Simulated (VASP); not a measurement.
# SnCl2 (R3m) in VASP: notebook

The runs below take SnCl2 through single point, with PBE, r2SCAN.

Program: VASP 6.6.1. These are calculated values, not measurements. Logs are shortened: lines on timing, memory, paths and dates and some standing lists are left out, and cuts for length are marked.

## 1. The cell of the first run

Symmetry: R3m, No. 160, trigonal system. Conventional cell: a = 3.817 Å, b = 3.817 Å, c = 19.446 Å, α = 90.00°, β = 90.00°, γ = 120.00°. Around Sn (site symmetry 3m) lie 6 Cl at 2.84 Å. Cl (site symmetry 3m) has 3 Sn at 2.84 Å as nearest neighbours. Cl (site symmetry 3m) has 3 Sn at 2.84 Å as nearest neighbours.

The cell was built by a generator and needn't be a form met in nature.

## 2. Single point, PBE (epitaxial_xy strain -4.8%)

The input, INCAR:

```
PREC = Accurate
ENCUT = 520
EDIFF = 1E-6
ISMEAR = -1
SIGMA = 0.02
LREAL = False
LASPH = True
NELM = 100
ALGO = Normal
ISIF = 2
LWAVE = False
LCHARG = True
GGA = PE
LELF = True
LVHAR = True
NBANDS = 21
```

The input, KPOINTS:

```
Automatic mesh
0
Gamma
  8 8 8
```

The input, POSCAR:

```
SnCl2
1.0
    1.9083468468      1.1017845657      6.4821103645
   -1.9083468468      1.1017845657      6.4821103645
    0.0000000000     -2.2035691314      6.4821103645
Sn Cl
1 2
Direct
    0.0000286369      0.0000286369      0.0000286369
    0.4252249518      0.4252249518      0.4252249518
    0.2414130779      0.2414130779      0.2414130779
```

Potentials or basis: VASP PAW PBE potentials, release 64 (Sn_d, Cl).

On the command line:

```console
$ cat potpaw_PBE.64/Sn_d/POTCAR potpaw_PBE.64/Cl/POTCAR > POTCAR
$ mpirun -np 1 vasp_std > vasp.out
```

OUTCAR:

```text
PREC = Accurate
   ENCUT = 520
   EDIFF = 1E-6
   ISMEAR = -1
   LREAL = False
   LASPH = True
   NELM = 100
   ISIF = 2
   GGA = PE

 ion  position               nearest neighbor table
   1  0.000  0.000  0.000-   2 2.84   2 2.84   2 2.84   3 2.84   3 2.84   3 2.84
   2  0.425  0.425  0.425-   1 2.84   1 2.84   1 2.84
   3  0.241  0.241  0.241-   1 2.84   1 2.84   1 2.84

  LATTYP: Found a trigonal (rhomboedric) cell.
 ALAT       =     6.8464203562
 COS(alpha) =     0.8446119924

  Lattice vectors:

 A1 = (   1.9083468468,   1.1017845657,   6.4821103645)
 A2 = (  -1.9083468468,   1.1017845657,   6.4821103645)
 A3 = (   0.0000000000,  -2.2035691314,   6.4821103645)

Analysis of symmetry for initial positions (statically):
=====================================================================
 Subroutine PRICEL returns:
 Original cell was already a primitive cell.

 Routine SETGRP: Setting up the symmetry group for a
 trigonal (rhombohedral) supercell.

 Subroutine GETGRP returns: Found  6 space group operations
 (whereof  6 operations were pure point group operations)
 out of a pool of 12 trial point group operations.

The static configuration has the point symmetry C_3v.

Analysis of symmetry for dynamics (positions and initial velocities):
=====================================================================
 Subroutine PRICEL returns:
 Original cell was already a primitive cell.

 Routine SETGRP: Setting up the symmetry group for a
 trigonal (rhombohedral) supercell.

 Subroutine GETGRP returns: Found  6 space group operations
 (whereof  6 operations were pure point group operations)
 out of a pool of 12 trial point group operations.

The dynamic configuration has the point symmetry C_3v.

 Subroutine INISYM returns: Found  6 space group operations
 (whereof  6 operations are pure point group operations),
 and found     1 'primitive' translations

----------------------------------------------------------------------------------------

                                     Primitive cell

  volume of cell :      81.7752

  direct lattice vectors                    reciprocal lattice vectors
     1.908346847  1.101784566  6.482110365     0.262006878  0.151269742  0.051423582
    -1.908346847  1.101784566  6.482110365    -0.262006878  0.151269742  0.051423582
     0.000000000 -2.203569131  6.482110365     0.000000000 -0.302539483  0.051423582

  length of vectors
     6.846420356  6.846420356  6.846420356     0.306878679  0.306878679  0.306878679

  position of ions in fractional coordinates (direct lattice)
     0.000028637  0.000028637  0.000028637
     0.425224952  0.425224952  0.425224952
     0.241413078  0.241413078  0.241413078

  ion indices of the primitive-cell ions
   primitive index   ion index
                 1           1
                 2           2
                 3           3

----------------------------------------------------------------------------------------

 KPOINTS: Automatic mesh

Automatic generation of k-mesh.
 Grid dimensions read from file:
 generate k-points for:    8    8    8

 Generating k-lattice:

  Cartesian coordinates                     Fractional coordinates (reciprocal lattice)
     0.032750860  0.018908718  0.006427948     0.125000000  0.000000000  0.000000000
    -0.032750860  0.018908718  0.006427948     0.000000000  0.125000000  0.000000000
     0.000000000 -0.037817435  0.006427948     0.000000000  0.000000000  0.125000000

  Length of vectors
     0.038359835  0.038359835  0.038359835

  Shift w.r.t. Gamma in fractional coordinates (k-lattice)
     0.000000000  0.000000000  0.000000000

 Subroutine IBZKPT returns following result:
 ===========================================

 Found     65 irreducible k-points:

 Following reciprocal coordinates:
            Coordinates               Weight
  0.000000  0.000000  0.000000      1.000000
  0.125000  0.000000 -0.000000      6.000000
  0.250000  0.000000 -0.000000      6.000000
  0.375000  0.000000 -0.000000      6.000000
  0.500000  0.000000 -0.000000      3.000000
  0.125000  0.125000 -0.000000      6.000000
[... 16 lines left out ...]
  0.250000  0.125000  0.125000      6.000000
  0.375000  0.125000  0.125000      6.000000
 [... further k-points ...]
   k-points           NKPTS =     65   k-points in BZ     NKDIM =     65   number of bands    NBANDS=     21
   number of dos      NEDOS =    301   number of ions     NIONS =      3
   total plane-waves  NPLWV = 157464
   dimension x,y,z NGX =    54 NGY =   54 NGZ =   54
   dimension x,y,z NGXF=   108 NGYF=  108 NGZF=  108
   ions per type =               1   2
   NGX,Y,Z   is equivalent  to a cutoff of  13.11, 13.11, 13.11 a.u.
   NGXF,Y,Z  is equivalent  to a cutoff of  26.22, 26.22, 26.22 a.u.
 SYSTEM =  unknown system
   PREC   = accura    normal or accurate (medium, high low for compatibility)
   ISTART =      0    job   : 0-new  1-cont  2-samecut
   ICHARG =      2    charge: 1-file 2-atom 10-const
   ISPIN  =      1    spin polarized calculation?
   LNONCOLLINEAR =      F non collinear calculations
   LSORBIT =      F    spin-orbit coupling
   LASPH  =      T    aspherical Exc in radial PAW
   ENCUT  =  520.0 eV  38.22 Ry    6.18 a.u.  12.73 12.73 12.73*2*pi/ulx,y,z
   NELM   =    100;   NELMIN=  2; NELMDL= -5     # of ELM steps
   EDIFF  = 0.1E-05   stopping-criterion for ELM
   LREAL  =      F    real-space projection
   EDIFFG = 0.1E-04   stopping-criterion for IOM
   NSW    =      0    number of steps for IOM
   IBRION =     -1    ionic relax: 0-MD 1-quasi-New 2-CG
   NFREE  =      0    steps in history (QN), initial steepest desc. (CG)
   ISIF   =      2    stress and relaxation
   ISYM   =      2    0-nonsym 1-usesym 2-fastsym
   POTIM  = 0.5000    time-step for ionic-motion
   TEBEG  =    0.0;   TEEND  =   0.0 temperature during run
   PSTRESS=    0.0 pullay stress
   NELECT =      28.0000    total number of electrons
   NUPDOWN=      -1.0000    fix difference up-down
   EMIN   =  10.00;   EMAX   =-10.00  energy-range for DOS
   EFERMI =   0.00;   METHOD = LEGACY
   ISMEAR =    -1;   SIGMA  =   0.02  broadening in eV -4-tet -1-fermi 0-gaus
   EFERMI_NEDOS =   21; number of points for ismear=-14 and -15
   IALGO  =     38    algorithm
   IMIX   =      4    mixing-type and parameters
     AMIX     =   0.40;   BMIX     =  1.00
     AMIX_MAG =   1.60;   BMIX_MAG =  1.00
  volume/ion in A,a.u.               =      27.26       183.95
  Fermi-wavevector in a.u.,A,eV,Ry     =   1.145303  2.164308 17.847011  1.311718
  Thomas-Fermi vector in A             =   2.281992
   LORBIT       =      0    0 simple, 1 ext, 2 COOP (PROOUT), +10 PAW based schemes
   GGA     = PE    functional components
[... 5 lines left out ...]
 non-spin polarized calculation
  energy-cutoff  :      520.00
  volume of cell :       81.78
 maximum number of plane-waves:      2215
 NGX is ok and might be reduce to    54
   NGX = 25   NGY = 25   NGZ = 25

 number of electron      28.0000003 magnetization

 Free energy of the ion-electron system (eV)
  ---------------------------------------------------
  ext. energy  EPLUGINS =         0.00000000
  ---------------------------------------------------
  free energy    TOTEN  =        -9.98493221 eV

  energy without entropy =       -9.98493221  energy(sigma->0) =       -9.98493221

 E-fermi :   3.1765     XC(G=0):  -8.7035

 val. band max:        2.6774675249   @ k =   0.5000   0.5000   0.3750
 cond. band min:       4.7208068334   @ k =   0.5000   0.0000  -0.0000
 fundamental gap:      2.0433393085
 Fermi energy:         3.1765471415

 k-point     1 :       0.0000    0.0000    0.0000
  band No.  band energies     occupation
      1     -18.1093      2.00000
      2     -18.1093      2.00000
      3     -18.0564      2.00000
      4     -18.0385      2.00000
      5     -18.0385      2.00000
      6     -12.1239      2.00000
[... 13 lines left out ...]
     20      12.7960      0.00000
     21      12.7960      0.00000

 k-point     2 :       0.1250    0.0000   -0.0000
  band No.  band energies     occupation
      1     -18.1109      2.00000
      2     -18.1028      2.00000
      3     -18.0526      2.00000
      4     -18.0441      2.00000
      5     -18.0394      2.00000
      6     -12.0504      2.00000
[... 13 lines left out ...]
     20      12.2609      0.00000
     21      12.8894      0.00000

 k-point     3 :       0.2500    0.0000   -0.0000
  band No.  band energies     occupation
      1     -18.1158      2.00000
      2     -18.0872      2.00000
      3     -18.0577      2.00000
      4     -18.0430      2.00000
      5     -18.0416      2.00000
      6     -11.8620      2.00000
[... 13 lines left out ...]
     20      11.7600      0.00000
     21      13.1364      0.00000

 k-point     4 :       0.3750    0.0000   -0.0000
  band No.  band energies     occupation
      1     -18.1213      2.00000
      2     -18.0715      2.00000
      3     -18.0711      2.00000
      4     -18.0439      2.00000
      5     -18.0327      2.00000
      6     -11.6546      2.00000
[... 13 lines left out ...]
     20      12.3270      0.00000
     21      13.2412      0.00000

 k-point     5 :       0.5000    0.0000   -0.0000
  band No.  band energies     occupation
      1     -18.1237      2.00000
      2     -18.0766      2.00000
      3     -18.0650      2.00000
      4     -18.0448      2.00000
      5     -18.0284      2.00000
      6     -11.5613      2.00000
[... 13 lines left out ...]
     20      12.6010      0.00000
     21      13.2909      0.00000
[... 382 lines left out ...]
     20      12.6237      0.00000
     21      14.0788      0.00000

 k-point    22 :       0.1250    0.1250    0.1250
  band No.  band energies     occupation
      1     -18.1093      2.00000
      2     -18.1093      2.00000
      3     -18.0563      2.00000
      4     -18.0384      2.00000
      5     -18.0384      2.00000
      6     -12.1063      2.00000
[... 13 lines left out ...]
     20      12.8165      0.00000
     21      12.8167      0.00000

 k-point    23 :       0.2500    0.1250    0.1250
  band No.  band energies     occupation
      1     -18.1109      2.00000
      2     -18.1028      2.00000
      3     -18.0526      2.00000
      4     -18.0441      2.00000
      5     -18.0394      2.00000
      6     -12.0227      2.00000
[... 13 lines left out ...]
     20      12.2267      0.00000
     21      12.8483      0.00000

 k-point    24 :       0.3750    0.1250    0.1250
  band No.  band energies     occupation
      1     -18.1158      2.00000
      2     -18.0872      2.00000
      3     -18.0577      2.00000
      4     -18.0429      2.00000
      5     -18.0416      2.00000
      6     -11.8305      2.00000
[... 13 lines left out ...]
     20      11.6129      0.00000
     21      13.0775      0.00000

 [... further k-points ...]

------------------------ aborting loop because EDIFF is reached ----------------------------------------

  FORCE on cell =-STRESS in cart. coord.  units (eV):
  Direction    XX          YY          ZZ          XY          YZ          ZX
  --------------------------------------------------------------------------------------
  -------------------------------------------------------------------------------------
  Total        2.1712765      2.1712765      0.9613629      0.0000000      0.0000000      0.0000000
  in kB       42.5406433     42.5406433     18.8354612      0.0000000      0.0000000      0.0000000
  external PRESSURE =      34.6389160 kB  Pullay stress =       0.0000000 kB

 VOLUME and BASIS-vectors are now :
 -----------------------------------------------------------------------------
  energy-cutoff  :      520.00
  volume of cell :       81.78
      direct lattice vectors                 reciprocal lattice vectors
     1.908346847  1.101784566  6.482110365     0.262006878  0.151269742  0.051423582
    -1.908346847  1.101784566  6.482110365    -0.262006878  0.151269742  0.051423582
     0.000000000 -2.203569131  6.482110365     0.000000000 -0.302539483  0.051423582

 POSITION                                       TOTAL-FORCE (eV/Angst)
 -----------------------------------------------------------------------------------
      0.00000      0.00000      0.00056         0.000000     -0.000000     -0.003850
      0.00000      0.00000      8.26907         0.000000     -0.000000      0.033950
      0.00000      0.00000      4.69460         0.000000      0.000000     -0.030100
 -----------------------------------------------------------------------------------
    total drift:                               -0.000000     -0.000000     -0.000062

  FREE ENERGIE OF THE ION-ELECTRON SYSTEM (eV)
  ---------------------------------------------------
  free  energy   TOTEN  =        -9.9849322058 eV

  energy  without entropy=       -9.9849322058  energy(sigma->0) =       -9.98493221
```

Wall time 3.6 min (1 thread of AMD EPYC 9R45 (Zen 5), shared host); peak memory 0.39 GiB.

Results:

* Free energy: -9.9849 eV
* Pressure: 3.5 GPa
* Largest force: 0.034 eV/Å
* Band gap on the k mesh: 2.04 eV, indirect (least direct gap 2.39 eV)

Forces in eV/Å, atoms in the order of the input:
```
Sn   0.000  0.000 -0.004
Cl   0.000  0.000  0.034
Cl   0.000  0.000 -0.030
```

Caveat: spin-orbit coupling is left out, which moves the levels of the heavy elements.

## 3. Single point, r2SCAN (epitaxial_xy strain -4.8%)

POSCAR is that of step 2.

The input, INCAR.step1:

```
PREC = Accurate
ENCUT = 520
ISMEAR = 0
SIGMA = 0.01
LREAL = F
LASPH = T
NELM = 100
NBANDS = 21
GGA = PE
ALGO = Normal
EDIFF = 1E-4
LWAVE = T
LCHARG = F
```

The input, INCAR.step2:

```
PREC = Accurate
ENCUT = 520
EDIFF = 1E-6
ISMEAR = 0
SIGMA = 0.01
LREAL = F
LASPH = T
NELM = 100
ALGO = Normal
ISIF = 2
LWAVE = F
LCHARG = F
METAGGA = R2SCAN
LMIXTAU = T
NBANDS = 21
ISTART = 1
```

The input, KPOINTS:

```
regular mesh
0
Gamma
  8 8 8
```

Potentials or basis: VASP PAW PBE potentials, release 64 (Sn_d, Cl).

On the command line:

```console
$ cat potpaw_PBE.64/Sn_d/POTCAR potpaw_PBE.64/Cl/POTCAR > POTCAR
$ cp INCAR.step1 INCAR
$ mpirun -np 1 vasp_std > vasp.out
$ cp INCAR.step2 INCAR
$ mpirun -np 1 vasp_std > vasp.out
```

OUTCAR:

```text
PREC = Accurate
   ENCUT = 520
   EDIFF = 1E-6
   ISMEAR = 0
   LREAL = F
   LASPH = T
   NELM = 100
   ISIF = 2
   METAGGA = R2SCAN
   ISTART = 1

 ion  position               nearest neighbor table
   1  0.000  0.000  0.000-   2 2.84   2 2.84   2 2.84   3 2.84   3 2.84   3 2.84
   2  0.425  0.425  0.425-   1 2.84   1 2.84   1 2.84
   3  0.241  0.241  0.241-   1 2.84   1 2.84   1 2.84

  LATTYP: Found a trigonal (rhomboedric) cell.
 ALAT       =     6.8464203562
[... 772 lines left out ...]

  FORCE on cell =-STRESS in cart. coord.  units (eV):
  Direction    XX          YY          ZZ          XY          YZ          ZX
  --------------------------------------------------------------------------------------
  -------------------------------------------------------------------------------------
  Total        1.6222910      1.6222910      0.3658280      0.0000000      0.0000000      0.0000000
  in kB       31.7846683     31.7846683      7.1674698      0.0000000      0.0000000      0.0000000
  external PRESSURE =      23.5789355 kB  Pullay stress =       0.0000000 kB

 VOLUME and BASIS-vectors are now :
 -----------------------------------------------------------------------------
  energy-cutoff  :      520.00
  volume of cell :       81.78
      direct lattice vectors                 reciprocal lattice vectors
     1.908346847  1.101784566  6.482110365     0.262006878  0.151269742  0.051423582
    -1.908346847  1.101784566  6.482110365    -0.262006878  0.151269742  0.051423582
     0.000000000 -2.203569131  6.482110365     0.000000000 -0.302539483  0.051423582

 POSITION                                       TOTAL-FORCE (eV/Angst)
 -----------------------------------------------------------------------------------
      0.00000      0.00000      0.00056         0.000000     -0.000000     -0.001152
      0.00000      0.00000      8.26907         0.000000      0.000000     -0.016695
      0.00000      0.00000      4.69460         0.000000      0.000000      0.017847
 -----------------------------------------------------------------------------------
    total drift:                               -0.000000     -0.000000     -0.000156

  FREE ENERGIE OF THE ION-ELECTRON SYSTEM (eV)
  ---------------------------------------------------
  free  energy   TOTEN  =       -39.5762089826 eV

  energy  without entropy=      -39.5762089826  energy(sigma->0) =      -39.57620898
```

OUTCAR.step1:

```text
PREC = Accurate
   ENCUT = 520
   ISMEAR = 0
   LREAL = F
[... 804 lines left out ...]
      0.00000      0.00000      0.00056         0.000000     -0.000000     -0.003850
      0.00000      0.00000      8.26907         0.000000      0.000000      0.033475
      0.00000      0.00000      4.69460         0.000000     -0.000000     -0.029625
 -----------------------------------------------------------------------------------
    total drift:                                0.000000     -0.000000     -0.000003

  FREE ENERGIE OF THE ION-ELECTRON SYSTEM (eV)
  ---------------------------------------------------
  free  energy   TOTEN  =        -9.9849295451 eV

  energy  without entropy=       -9.9849295451  energy(sigma->0) =       -9.98492955
```

It took 16 min on 1 thread of AMD EPYC 9R45 (Zen 5), shared host; peak memory 0.43 GiB.

What came out:

| Property | Result |
| --- | --- |
| Free energy | -39.5762 eV |
| Pressure | 2.4 GPa |
| Largest force | 0.018 eV/Å |
| Band gap on the k mesh | 2.26 eV, indirect (least direct gap 2.58 eV) |

Forces in eV/Å, atoms in the order of the input:
```
Sn   0.000  0.000 -0.001
Cl   0.000  0.000 -0.017
Cl   0.000  0.000  0.018
```

Stress tensor (GPa, compression positive):
```
3.18 0.00 0.00
0.00 3.18 0.00
0.00 0.00 0.72
```

Levels at points of the mesh, in eV from the valence-band top:
```tsv
k point	band 10	band 11	band 12	band 13	band 14	band 15	band 16	band 17	band 18	band 19
(0.00, 0.00, 0.00)	-1.98	-1.98	-1.80	-1.80	-1.04	4.07	5.23	5.23	8.42	9.67
(0.50, 0.00, 0.00)	-3.71	-2.65	-2.21	-1.94	-0.68	2.26	4.95	4.99	8.45	9.03
(0.50, 0.50, 0.00)	-3.76	-2.84	-2.26	-1.95	-0.43	2.52	4.75	4.86	7.85	8.69
(0.50, 0.50, 0.50)	-2.10	-2.10	-1.67	-1.67	-0.02	3.56	5.18	5.18	7.83	10.43
```

Caveat: the PAW data sets were made with another functional, which shifts forces and pressure a little; spin-orbit coupling is left out, which moves the levels of the heavy elements.
